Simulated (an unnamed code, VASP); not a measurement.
**Cross-check of NO between VASP and the unnamed code**

One calculation is typed for both programs; each brings its own data sets and cutoff. How far apart do they land? The structure shown is the end of the VASP relaxation below.

Method: plane waves, with VASP 6.6.1 beside it; single point at PBE with D3(BJ), in the unnamed code.

## (1) The starting structure

The cell holds 2 atoms: 1 N and 1 O. Its edges and angles: a = 11.000 Å, b = 11.500 Å, c = 14.000 Å, α = 90.0°, β = 90.0°, γ = 90.0°. Vacuum lies along a, b and c.

## (2) VASP: relaxation, PBE with D3(BJ)

This run makes the geometry at which the two programs are then compared.

Lines of VASP's logs that name or quote its potential files are left out.

INCAR reads:

```
SYSTEM = NO
PREC = Normal
ENCUT = 400
EDIFF = 1E-05
NELM = 120
ISMEAR = 0
SIGMA = 0.01
LREAL = Auto
ALGO = Fast
GGA = PE
IVDW = 12
NBANDS = 12
ISPIN = 2
MAGMOM = 0.6 0.6
LORBIT = 11
LWAVE = .FALSE.
LCHARG = .FALSE.
NCORE = 4
IBRION = 2
NSW = 40
ISIF = 2
EDIFFG = -0.03
POTIM = 0.4
MAXMIX = 40
ISYM = 0
```

POSCAR reads:

```
NO
1.0
   11.0000000000      0.0000000000      0.0000000000
    0.0000000000     11.5000000000      0.0000000000
    0.0000000000      0.0000000000     14.0000000000
N O
1 1
Direct
    0.5000000000      0.5000000000      0.5414285700
    0.5000000000      0.5000000000      0.4585714300
```

KPOINTS reads:

```
Automatic mesh
0
Gamma
1 1 1
0 0 0
```

The projector-augmented-wave data sets are N and O (PBE family, release 64).

Run with:

```console
> mpirun -np 4 vasp_gam
```

Numbers of over 12 decimals in the logs are rounded to 6 here.

The program printed:

```text
[banner, memory and clock lines left out]
running    4 mpi-ranks, on    1 nodes
 distrk:  each k-point on    4 cores,    1 groups
 distr:  one band on    4 cores,    1 groups

 POSCAR found type information on POSCAR N O
 POSCAR found :  2 types and       2 ions
|                                                                             |
|               ----> ADVICE to this user running VASP <----                  |
|                                                                             |
|     You have a (more or less) 'small supercell' and for smaller cells       |
|     it is recommended to use the reciprocal-space projection scheme!        |
|     The real-space optimization is not efficient for small cells and it     |
|     is also less accurate ...                                               |
|     Therefore, set LREAL=.FALSE. in the INCAR file.                         |
|                                                                             |

 LDA part: xc-table for (Slater+PW92), standard interpolation
 POSCAR, INCAR and KPOINTS ok, starting setup
 FFT: planning ... GRIDC
 FFT: planning ... GRID_SOFT
 FFT: planning ... GRID
 WAVECAR not read
 entering main loop
       N       E                     dE             d eps       ncg     rms          rms(c)
DAV:   1     0.118481353875E+03    0.11848E+03   -0.21981E+03    64   0.372E+02
DAV:   2     0.241877708599E+02   -0.94294E+02   -0.93221E+02    88   0.728E+01
DAV:   3    -0.935643045405E+01   -0.33544E+02   -0.33389E+02    68   0.760E+01
DAV:   4    -0.123884187368E+02   -0.30320E+01   -0.30300E+01    72   0.251E+01
DAV:   5    -0.124411267044E+02   -0.52708E-01   -0.48946E-01    56   0.233E+00    0.635E+00
RMM:   6    -0.121592365412E+02    0.28189E+00   -0.70051E-01    48   0.623E+00    0.473E+00
RMM:   7    -0.121569926181E+02    0.22439E-02   -0.33774E-01    48   0.446E+00    0.266E+00
RMM:   8    -0.122077229047E+02   -0.50730E-01   -0.14884E-01    48   0.250E+00    0.951E-01
RMM:   9    -0.122604094856E+02   -0.52687E-01   -0.38877E-02    49   0.127E+00    0.312E-01
RMM:  10    -0.122791038210E+02   -0.18694E-01   -0.69925E-03    48   0.605E-01    0.267E-01
RMM:  11    -0.122847445169E+02   -0.56407E-02   -0.23905E-03    49   0.324E-01    0.459E-01
RMM:  12    -0.122805123088E+02    0.42322E-02   -0.15041E-03    48   0.319E-01    0.137E-01
RMM:  13    -0.122875745384E+02   -0.70622E-02   -0.45605E-04    48   0.187E-01    0.600E-02
RMM:  14    -0.122902927565E+02   -0.27182E-02   -0.17889E-04    49   0.974E-02    0.338E-02
RMM:  15    -0.122925562867E+02   -0.22635E-02   -0.22752E-04    48   0.812E-02    0.149E-02
RMM:  16    -0.122930854541E+02   -0.52917E-03   -0.54992E-05    42   0.375E-02    0.102E-02
RMM:  17    -0.122936107856E+02   -0.52533E-03   -0.47718E-05    42   0.322E-02    0.926E-03
RMM:  18    -0.122941180262E+02   -0.50724E-03   -0.95459E-05    45   0.379E-02    0.676E-03
RMM:  19    -0.122942022093E+02   -0.84183E-04   -0.21420E-05    41   0.183E-02    0.601E-03
RMM:  20    -0.122943797381E+02   -0.17753E-03   -0.14697E-05    39   0.177E-02    0.649E-03
RMM:  21    -0.122944592576E+02   -0.79519E-04   -0.88437E-06    38   0.122E-02    0.571E-03
RMM:  22    -0.122944932432E+02   -0.33986E-04   -0.36079E-06    37   0.101E-02    0.507E-03
RMM:  23    -0.122945160095E+02   -0.22766E-04   -0.31164E-06    37   0.994E-03    0.489E-03
RMM:  24    -0.122945227709E+02   -0.67615E-05   -0.12174E-06    32   0.571E-03
   1 F= -.12303756E+02 E0= -.12303756E+02  d E =-.123038E+02  mag=     1.0001
[...]
2 F= -.12026682E+02 E0= -.12026682E+02  d E =0.277074E+00  mag=     1.0000
[...]
3 F= -.12310760E+02 E0= -.12310760E+02  d E =-.700460E-02  mag=     0.9998
 curvature:  -0.08 expect dE=-0.156E-04 dE for cont linesearch -0.156E-04
 ZBRENT: interpolating
 opt :   0.1201  next Energy=   -12.310772 (dE=-0.702E-02)
 bond charge predicted
       N       E                     dE             d eps       ncg     rms          rms(c)
DAV:   1    -0.123015345108E+02   -0.13767E-04   -0.61087E-04    48   0.199E-01    0.306E-02
RMM:   2    -0.123015236999E+02    0.10811E-04   -0.35732E-05    48   0.423E-02    0.157E-02
RMM:   3    -0.123015346949E+02   -0.10995E-04   -0.17274E-05    39   0.254E-02    0.795E-03
RMM:   4    -0.123015493559E+02   -0.14661E-04   -0.61574E-06    37   0.152E-02    0.365E-03
RMM:   5    -0.123015523579E+02   -0.30019E-05   -0.17817E-06    37   0.814E-03
   4 F= -.12310785E+02 E0= -.12310785E+02  d E =-.702894E-02  mag=     0.9999
 curvature:  -0.06 expect dE=-0.180E-05 dE for cont linesearch -0.180E-05
 trial: gam=-0.01577 g(F)=  0.299E-04 g(S)=  0.000E+00 ort = 0.187E-02 (trialstep = 0.824E+00)
 search vector abs. value=  0.779E-08
 reached required accuracy - stopping structural energy minimisation
```

From OUTCAR (step 2):

```text
ion  position               nearest neighbor table
   1  0.500  0.500  0.541-   2 1.16
   2  0.500  0.500  0.459-   1 1.16

 Found      1 irreducible k-points:

   k-points           NKPTS =      1   k-points in BZ     NKDIM =      1   number of bands    NBANDS=     12

   dimension x,y,z NGX =    54 NGY =   56 NGZ =   70
   dimension x,y,z NGXF=   108 NGYF=  112 NGZF=  140

   ENCUT  =  400.0 eV  29.40 Ry    5.42 a.u.  17.94 18.75 22.83*2*pi/ulx,y,z

   NELECT =      11.0000    total number of electrons

 k-points in reciprocal lattice and weights: Automatic mesh
   0.00000000  0.00000000  0.00000000       1.000

 Edisp (eV)   -0.00923

 average (electrostatic) potential at core
       1 -76.5178       2 -83.9959

 E-fermi :  -4.5709

 spin component 1
 k-point     1 :       0.0000    0.0000    0.0000
  band No.  band energies     occupation
    ...
      2     -16.9040      1.00000
      3     -12.6811      1.00000
      4     -12.6773      1.00000
      5     -11.6280      1.00000
      6      -4.6299      1.00000
      7      -4.3974      0.00000
      8      -0.2653      0.00000
      9       0.4958      0.00000
     10       0.5429      0.00000
     11       0.7956      0.00000
    ...

 spin component 2
 k-point     1 :       0.0000    0.0000    0.0000
  band No.  band energies     occupation
      1     -30.7709      1.00000
      2     -16.1501      1.00000
      3     -12.4244      1.00000
      4     -11.3764      1.00000
      5     -11.1094      1.00000
      6      -4.0025      0.00000
      7      -2.7543      0.00000
      8      -0.1990      0.00000
      9       0.5752      0.00000
     10       0.6033      0.00000
    ...

 Edisp (eV)   -0.00923

  Total      -1.10333    -1.33051    -1.06726     0.01147    -0.00001     0.00000
  in kB      -0.99815    -1.20367    -0.96552     0.01038    -0.00001     0.00000
  external pressure =       -1.06 kB  Pullay stress =        0.00 kB

  energy-cutoff  :      400.00
  volume of cell :     1771.00
      direct lattice vectors                 reciprocal lattice vectors
    11.000000000  0.000000000  0.000000000     0.090909091  0.000000000  0.000000000
     0.000000000 11.500000000  0.000000000     0.000000000  0.086956522  0.000000000
     0.000000000  0.000000000 14.000000000     0.000000000  0.000000000  0.071428571

 POSITION                                       TOTAL-FORCE (eV/Angst)
 -----------------------------------------------------------------------------------
      5.50000      5.75000      7.58570         0.000000     -0.000007      0.019691
      5.50000      5.75000      6.41430        -0.000000      0.000007     -0.019691
 -----------------------------------------------------------------------------------
    total drift:                                0.000001      0.000002     -0.009974

  FREE ENERGIE OF THE ION-ELECTRON SYSTEM (eV)
  ---------------------------------------------------
  free  energy   TOTEN  =       -12.3107847665 eV

  energy  without entropy=      -12.3107847665  energy(sigma->0) =      -12.31078477

 reached required accuracy - stopping structural energy minimisation

 total charge
# of ion       s       p       d       tot
------------------------------------------
    1        1.366   2.256   0.000   3.621
    2        1.644   3.448   0.000   5.091
--------------------------------------------------
tot          3.010   5.703   0.000   8.713

 magnetization (x)
# of ion       s       p       d       tot
------------------------------------------
    1        0.010   0.432   0.000   0.442
    2        0.003   0.259   0.000   0.262
--------------------------------------------------
tot          0.013   0.691   0.000   0.704
```

CONTCAR:

```
NO
   1.00000000000000
    11.0000000000000000    0.0000000000000000    0.0000000000000000
     0.0000000000000000   11.5000000000000000    0.0000000000000000
     0.0000000000000000    0.0000000000000000   14.0000000000000000
  N               O
     1     1
Direct
     0.5000000000230354    0.5000000014596376    0.5418354960048846
     0.4999999999769646    0.4999999985403624    0.4581645039951154
```

(Continued in part 2 of 2.)

[Lines on the potential files, build, host, timing and source positions are cut from VASP's logs without a mark.]

[Logs are printed without paths, hosts, clocks, repeated set-up lines and the standing remarks that a program may print on its own settings, such as how far it seeks lower states.]

[Hosts, paths, dates, database ids (printed as entryN), source tags and the programs' standing remarks are cut or masked in the printed files.]
